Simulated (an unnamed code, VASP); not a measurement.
# Pb in two plane-wave programs, part 2 of 2

Aim: how closely do two programs agree when they are given the same cell, functional and k mesh? The cell is taken from a series of runs on this material, whose earlier steps may have relaxed, scaled, displaced or heated it; both programs get it as it stands.

VASP 6.6.1 and the unnamed code.

So far: The starting structure; VASP: zone-centre phonons, PBEsol.

## (2) VASP: zone-centre phonons, PBEsol (continued)

Level of this step: PBEsol; plane waves and PAW (Pb_d) (VASP).

Numbers of over 12 decimals in the logs are rounded to 6 here.

OUTCAR, selected parts (step 2):

```text
ion  position               nearest neighbor table
   1  0.000  0.000  0.147-   2 3.41   2 3.41   2 3.41   2 3.41
   2  0.500  0.500  0.203-   1 3.41   1 3.41   1 3.41   1 3.41   3 3.54   3 3.54   3 3.54   3 3.54

  LATTYP: Found a simple tetragonal cell.
 ALAT       =     3.3941680116
 C/A-ratio  =    12.8455577481

 Subroutine GETGRP returns: Found 16 space group operations
 (whereof  8 operations were pure point group operations)

The static configuration has the point symmetry C_4v.
 The point group associated with its full space group is D_4h.

 Found     28 irreducible k-points:

   k-points           NKPTS =     28   k-points in BZ     NKDIM =     28   number of bands    NBANDS=     43

   dimension x,y,z NGX =    28 NGY =   28 NGZ =  320
   dimension x,y,z NGXF=    56 NGYF=   56 NGZF=  640

   ENCUT  =  500.0 eV  36.75 Ry    6.06 a.u.   6.19  6.19 79.49*2*pi/ulx,y,z

   NELECT =      70.0000    total number of electrons

 k-points in reciprocal lattice and weights: Automatic mesh
   0.00000000  0.00000000  0.00000000       0.007
   0.08333333  0.00000000  0.00000000       0.028
   0.16666667  0.00000000  0.00000000       0.028
   0.25000000  0.00000000  0.00000000       0.028
   0.33333333  0.00000000  0.00000000       0.028
   0.41666667  0.00000000  0.00000000       0.028
   0.50000000  0.00000000  0.00000000       0.014
   0.08333333  0.08333333  0.00000000       0.028
   0.16666667  0.08333333  0.00000000       0.056
[...]
0.50000000  0.41666667  0.00000000       0.028
   0.50000000  0.50000000  0.00000000       0.007

 average (electrostatic) potential at core
       1 -97.7482       2 -97.6909       3 -97.8062       4 -97.6909       5 -97.7482

  Total       -0.0857885     -0.0857885     -0.0748415      0.0000000      0.0000000      0.0000000
  in kB       -0.2736445     -0.2736445     -0.2387261      0.0000000      0.0000000      0.0000000
  external PRESSURE =      -0.2620050 kB  Pullay stress =       0.0000000 kB

  energy-cutoff  :      500.00
  volume of cell :      502.29
      direct lattice vectors                 reciprocal lattice vectors
     2.400039217  2.400039217  0.000000000     0.208329929  0.208329929  0.000000000
    -2.400039217  2.400039217  0.000000000    -0.208329929  0.208329929  0.000000000
     0.000000000  0.000000000 43.599981200     0.000000000  0.000000000  0.022935790

 POSITION                                       TOTAL-FORCE (eV/Angst)
 -----------------------------------------------------------------------------------
      0.00000      0.00000      6.42589         0.000000      0.000000      0.000455
      0.00000      2.40004      8.84457         0.000000     -0.000000     -0.000041
      0.00000      0.00000     11.45000         0.000000      0.000000     -0.000000
      0.00000      2.40004     14.05543        -0.000000     -0.000000      0.000041
      0.00000      0.00000     16.47411        -0.000000      0.000000     -0.000455
 -----------------------------------------------------------------------------------
    total drift:                               -0.000000      0.000000     -0.000016

 Eigenvectors and eigenvalues of the dynamical matrix
 ----------------------------------------------------

   1 f  =    2.592081 THz    16.286525 2PiTHz   86.462516 cm-1    10.719981 meV
             X         Y         Z           dx          dy          dz
      0.000000  0.000000  6.425890     0.000000   -0.000000    0.430785
      0.000000  2.400039  8.844568     0.000000    0.000000   -0.560735
      0.000000  0.000000 11.450000    -0.000000   -0.000000   -0.000000
      0.000000  2.400039 14.055432    -0.000000   -0.000000    0.560735
      0.000000  0.000000 16.474110     0.000000    0.000000   -0.430785

   2 f  =    2.478230 THz    15.571181 2PiTHz   82.664868 cm-1    10.249133 meV
             X         Y         Z           dx          dy          dz
      0.000000  0.000000  6.425890     0.000000   -0.000000    0.292486
      0.000000  2.400039  8.844568     0.000000   -0.000000   -0.539933
      0.000000  0.000000 11.450000    -0.000000    0.000000    0.495830
      0.000000  2.400039 14.055432    -0.000000   -0.000000   -0.539933
      0.000000  0.000000 16.474110     0.000000   -0.000000    0.292486

   3 f  =    1.687858 THz    10.605123 2PiTHz   56.300876 cm-1     6.980416 meV
             X         Y         Z           dx          dy          dz
      0.000000  0.000000  6.425890    -0.000000   -0.000000   -0.465212
      0.000000  2.400039  8.844568     0.000000   -0.000000    0.088926
      0.000000  0.000000 11.450000    -0.000000    0.000000    0.742522
      0.000000  2.400039 14.055432    -0.000000   -0.000000    0.088926
      0.000000  0.000000 16.474110     0.000000   -0.000000   -0.465212

   4 f  =    1.274055 THz     8.005122 2PiTHz   42.497893 cm-1     5.269065 meV
             X         Y         Z           dx          dy          dz
      0.000000  0.000000  6.425890     0.408007   -0.001581    0.000000
      0.000000  2.400039  8.844568    -0.577514    0.002237    0.000000
      0.000000  0.000000 11.450000    -0.000000    0.000000    0.000000
      0.000000  2.400039 14.055432     0.577514   -0.002237   -0.000000
      0.000000  0.000000 16.474110    -0.408007    0.001581   -0.000000

   5 f  =    1.274055 THz     8.005122 2PiTHz   42.497893 cm-1     5.269065 meV
             X         Y         Z           dx          dy          dz
      0.000000  0.000000  6.425890     0.001581    0.408007    0.000000
      0.000000  2.400039  8.844568    -0.002237   -0.577514    0.000000
      0.000000  0.000000 11.450000     0.000000   -0.000000   -0.000000
      0.000000  2.400039 14.055432     0.002237    0.577514   -0.000000
      0.000000  0.000000 16.474110    -0.001581   -0.408007   -0.000000

   6 f  =    1.217827 THz     7.651831 2PiTHz   40.622324 cm-1     5.036524 meV
             X         Y         Z           dx          dy          dz
      0.000000  0.000000  6.425890     0.267312    0.210207   -0.000000
      0.000000  2.400039  8.844568    -0.429883   -0.338047   -0.000000
      0.000000  0.000000 11.450000     0.324642    0.255289   -0.000000
      0.000000  2.400039 14.055432    -0.429883   -0.338047    0.000000
      0.000000  0.000000 16.474110     0.267312    0.210207    0.000000

   7 f  =    1.217827 THz     7.651831 2PiTHz   40.622324 cm-1     5.036524 meV
             X         Y         Z           dx          dy          dz
      0.000000  0.000000  6.425890    -0.210207    0.267312   -0.000000
      0.000000  2.400039  8.844568     0.338047   -0.429883   -0.000000
      0.000000  0.000000 11.450000    -0.255289    0.324642    0.000000
      0.000000  2.400039 14.055432     0.338047   -0.429883    0.000000
      0.000000  0.000000 16.474110    -0.210207    0.267312    0.000000

   8 f  =    1.022343 THz     6.423569 2PiTHz   34.101684 cm-1     4.228068 meV
             X         Y         Z           dx          dy          dz
      0.000000  0.000000  6.425890    -0.071272   -0.425272    0.000000
      0.000000  2.400039  8.844568     0.005071    0.030256    0.000000
      0.000000  0.000000 11.450000     0.130800    0.780472   -0.000000
      0.000000  2.400039 14.055432     0.005071    0.030256   -0.000000
      0.000000  0.000000 16.474110    -0.071272   -0.425272   -0.000000

   9 f  =    1.022343 THz     6.423569 2PiTHz   34.101684 cm-1     4.228068 meV
             X         Y         Z           dx          dy          dz
      0.000000  0.000000  6.425890     0.425272   -0.071272   -0.000000
      0.000000  2.400039  8.844568    -0.030256    0.005071   -0.000000
      0.000000  0.000000 11.450000    -0.780472    0.130800   -0.000000
      0.000000  2.400039 14.055432    -0.030256    0.005071    0.000000
      0.000000  0.000000 16.474110     0.425272   -0.071272    0.000000

  10 f  =    0.896339 THz     5.631863 2PiTHz   29.898645 cm-1     3.706958 meV
             X         Y         Z           dx          dy          dz
      0.000000  0.000000  6.425890    -0.000000   -0.000000   -0.560735
      0.000000  2.400039  8.844568    -0.000000   -0.000000   -0.430785
      0.000000  0.000000 11.450000     0.000000    0.000000   -0.000000
      0.000000  2.400039 14.055432     0.000000    0.000000    0.430785
      0.000000  0.000000 16.474110    -0.000000   -0.000000    0.560735

  11 f  =    0.470106 THz     2.953766 2PiTHz   15.681065 cm-1     1.944203 meV
             X         Y         Z           dx          dy          dz
      0.000000  0.000000  6.425890     0.555667    0.157357   -0.000000
      0.000000  2.400039  8.844568     0.392573    0.111171   -0.000000
      0.000000  0.000000 11.450000     0.000000    0.000000    0.000000
      0.000000  2.400039 14.055432    -0.392573   -0.111171    0.000000
      0.000000  0.000000 16.474110    -0.555667   -0.157357    0.000000

  12 f  =    0.470106 THz     2.953766 2PiTHz   15.681065 cm-1     1.944203 meV
             X         Y         Z           dx          dy          dz
      0.000000  0.000000  6.425890    -0.157357    0.555667   -0.000000
      0.000000  2.400039  8.844568    -0.111171    0.392573   -0.000000
      0.000000  0.000000 11.450000    -0.000000    0.000000   -0.000000
      0.000000  2.400039 14.055432     0.111171   -0.392573   -0.000000
      0.000000  0.000000 16.474110     0.157357   -0.555667   -0.000000

  13 f/i=    0.004445 THz     0.027927 2PiTHz    0.148257 cm-1     0.018382 meV
             X         Y         Z           dx          dy          dz
      0.000000  0.000000  6.425890     0.147465   -0.420328   -0.000000
      0.000000  2.400039  8.844568     0.148045   -0.421980   -0.000000
      0.000000  0.000000 11.450000     0.149226   -0.425347   -0.000000
      0.000000  2.400039 14.055432     0.148045   -0.421980   -0.000000
      0.000000  0.000000 16.474110     0.147465   -0.420328   -0.000000

  14 f/i=    0.004445 THz     0.027927 2PiTHz    0.148257 cm-1     0.018382 meV
             X         Y         Z           dx          dy          dz
      0.000000  0.000000  6.425890     0.420328    0.147465   -0.000000
      0.000000  2.400039  8.844568     0.421980    0.148045   -0.000000
      0.000000  0.000000 11.450000     0.425347    0.149226   -0.000000
      0.000000  2.400039 14.055432     0.421980    0.148045   -0.000000
      0.000000  0.000000 16.474110     0.420328    0.147465   -0.000000

  15 f/i=    0.007657 THz     0.048108 2PiTHz    0.255397 cm-1     0.031665 meV
             X         Y         Z           dx          dy          dz
      0.000000  0.000000  6.425890    -0.000000    0.000000   -0.445005
      0.000000  2.400039  8.844568    -0.000000    0.000000   -0.447844
      0.000000  0.000000 11.450000    -0.000000    0.000000   -0.450348
      0.000000  2.400039 14.055432    -0.000000    0.000000   -0.447844
      0.000000  0.000000 16.474110    -0.000000    0.000000   -0.445005

 ELASTIC MODULI CONTR FROM IONIC RELAXATION (kBar)
 Direction    XX          YY          ZZ          XY          YZ          ZX
 --------------------------------------------------------------------------------
 XX         -52.5265    -52.5265    -91.5459      0.0000     -0.0000     -0.0000
 YY         -52.5265    -52.5265    -91.5459      0.0000     -0.0000     -0.0000
 ZZ         -91.5459    -91.5459   -161.3494      0.0000     -0.0000     -0.0000
 XY           0.0000      0.0000      0.0000      0.0000      0.0000      0.0000
 YZ          -0.0000     -0.0000     -0.0000      0.0000    -21.9006      0.0000
 ZX          -0.0000     -0.0000     -0.0000      0.0000      0.0000    -55.2200
 --------------------------------------------------------------------------------
```

## (3) the unnamed code: zone-centre phonons, PBEsol

The unnamed code runs on its PAW soft_1 files.

The same cell, functional, mesh and smearing now go to the unnamed code, which takes its cutoff from its data sets.

The input, input.yaml:

```yaml
crystal:
  lattice:
    - [2.4000392175, 2.4000392175, 0.0]
    - [-2.4000392175, 2.4000392175, 0.0]
    - [0.0, 0.0, 43.5999812]
  atoms:
    - { symbol: Pb, position: [0.0, 0.0, 0.1473828594] }
    - { symbol: Pb, position: [0.5, 0.5, 0.2028571519] }
    - { symbol: Pb, position: [0.0, 0.0, 0.2626147921] }
    - { symbol: Pb, position: [0.5, 0.5, 0.3223724324] }
    - { symbol: Pb, position: [0.0, 0.0, 0.3778467249] }
  periodic: [true, true, false]
kpoints:
  mp_grid: { grid: [12, 12, 1] }
hamiltonian:
  xc: pbesol
  pseudopotentials: { kind: paw, paw: { folder: soft_1 }, xc_functional: pbe }
scf:
  occupations: { method: methfessel_paxton, width: 0.2 }
output:
  eigenvalues: true
phonons:
  method: dfpt
```

The run is started by

```
$ dft run input.yaml --threads 4 --pin off --max-ram 16384MiB --backend cpu --events-out ev --progress --plain --runs-dir out
```

Log:

```text
Warning: crystal.symmetry: narrowed to the stabiliser of the run's FFT grids — unitary ops 16 → 8. A phonons.method: dfpt run fills in the rows of the dynamical matrix that it does not solve by its symmetry operations, which is exact only for operations that map its FFT grids onto themselves: filled in by any other, the frequencies could depend on the order in which like atoms are typed, or, by more than the grids' own error, on where the crystal sits among the grids' points. Excluded: 8 operations. The run can therefore solve more perturbations, solve them on more k-points, or both, and cost more. [rest of the remark cut]
Engine: dft, aarch64-unknown-linux-gnu
Pseudopotentials: kind: paw
Pseudopotential: Pb, paw, valence charge 14, recommended cutoff 420 eV (normal), soft_1/Pb.paw
Functional definition: PBEsol
  exchange = pbesol_x
  correlation = pbesol_c
Crystal: 5 atoms, lattice volume = 502.288 Å³
Basis set: ecut = 420 eV, 9821 PW (Γ), exchange–correlation on 48×48×600 points (8 copies of the dense FFT grid, shifted against one another)
Bands: 42, of which v1, the nominal top of the filled ones, is band 35 counted from 1 (34 counted from 0)
Symmetry: 16 space group operations
k-points: 43 of 144 (irreducible under 2 space group operations, time reversal used)
Non-local potential: Pb, projectors of the file, l = 0: 2, l = 1: 2, l = 2: 2, l = 3: 1
PAW form: soft (Blöchl's): semilocal exchange-correlation on the pseudo side does not see the compensation charge
PAW frozen core: Pb, regenerated for the run's functional, and the local potential with it (the file was generated under x = pbe(κ = 0.804, μ = 0.219515), c = pbe(β = 0.066725))
PAW one-centre angular grid: Pb, 590 points (default); XC on 64 Gauss nodes
Initial density: superposition of atomic densities (neutral atoms: chi_scale 0, normalization atom)
Initial wavefunctions: pseudopotential atomic-orbital guess
Functional: x = pbesol(κ = 0.804, μ = 0.123457), c = pbesol(β = 0.046)
iter 1 solved again at ethr=1.33e-3 eV; its pass at ethr=3.10e-3 eV (dr2=9.31e-1 eV) is discarded
SCF iter   1: F=—  HF=-58785.385981 eV  |F-HF|=—  |Δ(HF+E_count)|=         —  Δρ=5.72e-3  dr2=1.01e0  ethr=1.33e-3  ⟨swp⟩=1.3  Hψ=29398  notcnv=0  defer=2
automatic band count: the SCF goes on with 49 bands, as 42 were too few: they end inside the smearing window of the response
preconditioner: auto → LDOS  [metal: Δε(μ)=0.054 eV  Ē_g=17.446 eV  σ=0.200 eV  W_gap=0.23  n_scr=62 (ndim 8)  ℏωp=13.9 eV  f_vac=0.665  D(μ)=2.41/eV (n_scr^D=12)  β→1.0]
SCF iter   2: F=—  HF=-58785.221640 eV  |F-HF|=—  |Δ(HF+E_count)|=   1.64e-1  S|Δr|=    0.00e0  Δρ=3.86e-3  dr2=9.96e-2  ethr=1.33e-3  ⟨swp⟩=3.7  Hψ=5761  notcnv=0  defer=83
SCF iter   3: F=—  HF=-58785.204265 eV  |F-HF|=—  |Δ(HF+E_count)|=   1.74e-2  S|Δr|=    0.00e0  Δρ=1.16e-3  dr2=1.37e-2  ethr=1.42e-4  ⟨swp⟩=3.2  Hψ=4956  notcnv=0  defer=142
SCF iter   4: F=—  HF=-58785.200191 eV  |F-HF|=—  |Δ(HF+E_count)|=   4.07e-3  S|Δr|=    0.00e0  Δρ=2.13e-4  dr2=6.27e-4  ethr=1.96e-5  ⟨swp⟩=3.0  Hψ=3976  notcnv=0  defer=142
SCF iter   5: F=—  HF=-58785.200112 eV  |F-HF|=—  |Δ(HF+E_count)|=   7.87e-5  S|Δr|=    0.00e0  Δρ=6.30e-5  dr2=5.93e-5  ethr=8.95e-7  ⟨swp⟩=3.0  Hψ=4400  notcnv=0  defer=142
SCF iter   6: F=—  HF=-58785.200106 eV  |F-HF|=—  |Δ(HF+E_count)|=   6.20e-6  S|Δr|=    0.00e0  Δρ=1.72e-5  dr2=1.64e-6  ethr=8.47e-8  ⟨swp⟩=3.3  Hψ=4282  notcnv=0  defer=142
SCF iter   7: F=—  HF=-58785.200087 eV  |F-HF|=—  |Δ(HF+E_count)|=   1.90e-5  S|Δr|=    0.00e0  Δρ=5.03e-6  dr2=1.94e-7  ethr=2.34e-9  ⟨swp⟩=3.2  Hψ=4889  notcnv=0  defer=198
SCF iter   8: F=—  HF=-58785.200087 eV  |F-HF|=—  |Δ(HF+E_count)|=   5.85e-8  S|Δr|=    0.00e0  Δρ=1.44e-6  dr2=2.14e-8  ethr=2.77e-10  ⟨swp⟩=3.1  Hψ=4346  notcnv=0  defer=199
SCF iter   9: F=—  HF=-58785.200087 eV  |F-HF|=—  |Δ(HF+E_count)|=   7.97e-9  S|Δr|=    0.00e0  Δρ=3.48e-7  dr2=3.72e-10  ethr=3.06e-11  ⟨swp⟩=3.4  Hψ=4403  notcnv=0  defer=199
SCF iter  10: F=—  HF=-58785.200087 eV  |F-HF|=—  |Δ(HF+E_count)|=   6.06e-9  S|Δr|=    0.00e0  Δρ=4.49e-8  dr2=1.09e-11  ethr=1.00e-12  ⟨swp⟩=3.3  Hψ=4186  notcnv=0  defer=199
SCF iter  11: F=-58785.200087 eV  HF=-58785.200087 eV  |F-HF|=1.38e-10  |Δ(HF+E_count)|=  9.02e-10  S|Δr|=    0.00e0  Δρ=1.09e-8  dr2=4.92e-13  ethr=1.00e-12  ⟨swp⟩=23.9  Hψ=18438  notcnv=0
SCF 1 converged in 11 iterations: F = -58785.200087 eV  dr2 = 4.92e-13
  greatest PAW one-centre occupation: 0.978 electrons in one spin orbital (limit 2), on the Pb atom at site 2 (counted from 0), in its partial waves of l = 2
DFPT response loops at Γ: preconditioner auto → none (partly filled bands, converged f_vac=0.672); β = 0.50; Broyden in place of MSR1
SCF converged after 11 iterations
Stability not checked: this state was not tested for a lower state beside it, because cold or Methfessel-Paxton smearing, or corrected tetrahedra, fill the levels in a way that the test cannot read (fill_not_monotonic; see scf.lower_state_search)
Free energy (F): -58785.200087 eV
Harris-Foulkes:  -58785.200087 eV  (|F-HF|=1.38e-10)
Internal energy: -58785.204772 eV  (E = F + TS)
E sigma→0 (E₀):  -58785.201258 eV
Entropy (-TS):   0.004685 eV (0.937 meV/atom)
Fermi energy:    -3.752177 eV
--- Per-component energies (eV) ---
  E_band       = -1217.182848
  E_kinetic    = 1467.578693
  E_local      = -264120.419130  (includes V_loc(G=0)·N_el)
  E_nonlocal   = 1536.425477
  E_hartree    = 130971.372191
  E_xc         = -1020.788301
  E_vxc        = -690.378196  (∫ρ·V_xc dr)
  E_paw        = -51215.083682  (= ΣΔE_a)
  E_vpaw       = -1353.133967  (= ΣTr[D̂ρ^β])
  E_aug_tail   = -0.000041  (compensation charges beyond the density's cutoff)
  E_ewald      = 123595.399170
  E_core_change = 0.310851  (= ΣΔE_core)
  E_smearing   = 0.004685  (= −TS)
  E_closure    = 0.000000  (closes the sum)
  Σ components = -58785.200087   (vs F -58785.200087, Δ=0.00e0)
--- Band table (eV; the first three rows and the last of 43) ---
  k-point 0: bands = [... 31 lower, -5.2331, -3.0691, -1.0867 (-1.0870°), -1.0433 (-1.0433°), -1.0433 (-1.0433°), -0.4798 (-0.4798°), -0.4798 (-0.4798°), -0.2299 (-0.2515°), ... 10 higher]
  k-point 1: bands = [... 31 lower, -5.1941, -3.2357, -1.9620, -1.4052 (-1.4052°), -1.2080 (-1.2080°), -0.9308 (-0.9308°), -0.3729 (-0.3729°), -0.1947 (-0.2059°), ... 10 higher]
  k-point 2: bands = [... 31 lower, -5.2145, -4.0965, -3.4070, -2.6921, -1.8679, -1.1287 (-1.1287°), -0.5988 (-0.5988°), -0.2347 (-0.2378°), ... 10 higher]
  k-point 42: bands = [... 31 lower, -6.8746, -6.3139, -6.3139, -5.1528, -5.1528, -3.6798, -3.6798, -3.0830, ... 10 higher]
  ° read free of the cell's end (the report's vacuum.weakly_bound_levels)
--- Phonons (Γ-DFPT): 10 representative perturbations + reference, on 43 of 144 k-points (Σ response iterations 35) ---
  ASR residual: 2.121e-4 → 0.000e0 eV/Å²; symmetrization residual: 2.686e-5 eV/Å²
  The last average, over the group as it would stand without the narrowing to the FFT grids, took up to 9.810e-6 eV/Å² of the zone centre's force constants
  ASR residual per site (eV/Å²): 2.12e-4 1.96e-4 1.77e-4 1.71e-4 1.91e-4
  Γ frequencies (cm⁻¹): 0.00 0.00 0.00 15.45 15.45 29.65 34.25 34.25 40.21 40.21 42.30 42.30 56.44 82.66 86.39
  non-analytic LO–TO correction: not included (Born effective charges unavailable; polar crystals: no LO–TO splitting at Γ)
```

Elapsed: 4 min, on 4 threads of Arm Neoverse V2, shared host; peak memory 3.1 GiB.

## (4) Differences

Known differences besides the potentials themselves: the unnamed code cuts the interaction across the vacuum, VASP repeats the sheet without a dipole correction; the cutoff is 420 eV in the unnamed code and 500 eV in VASP; the unnamed code makes its cores anew for this functional, VASP keeps those of its PBE data sets. Total energies have different zeros and are not compared.

Both answers:

| quantity | unnamed code | VASP | difference |
| --- | --- | --- | --- |
| optical mode 1 to 2 (cm⁻¹) | 15.4 | 15.7 | -0.2 |
| optical mode 3 (cm⁻¹) | 29.6 | 29.9 | -0.2 |
| optical mode 4 to 5 (cm⁻¹) | 34.2 | 34.1 | +0.1 |
| optical mode 6 to 7 (cm⁻¹) | 40.2 | 40.6 | -0.4 |
| optical mode 8 to 9 (cm⁻¹) | 42.3 | 42.5 | -0.2 |
| optical mode 10 (cm⁻¹) | 56.4 | 56.3 | +0.25 % |
| optical mode 11 (cm⁻¹) | 82.7 | 82.7 | -0.01 % |
| optical mode 12 (cm⁻¹) | 86.4 | 86.5 | -0.08 % |

Modes are paired by rising frequency, not by their patterns, so a pair may set unlike modes beside each other; they are those without the splitting of longitudinal modes. Where the cell holds vacuum, a pressure given here is an average over it and none of the material.

## (5) What came out

```yaml
r_m_s_difference_of_the_optical_zone_centre_modes_each_program_s_sorted_by_frequency_zone_centre_phonons_pbesol: 0.23 cm⁻¹
```

What this shows: The r.m.s. difference of the optical zone-centre modes, each program's sorted by frequency is 0.23 cm⁻¹ (zone-centre phonons, PBEsol). How closely two codes agree says nothing of how well the functional describes the real material.

[Lines on the potential files, build, host, timing and source positions are cut from VASP's logs without a mark.]

[Logs are printed without paths, hosts, clocks, repeated set-up lines and the standing remarks that a program may print on its own settings, such as how far it seeks lower states.]

[Hosts, paths, dates, database ids (printed as entryN), source tags and the programs' standing remarks are cut or masked in the printed files.]

[VASP runs that did not converge can be left out without a line of their own.]
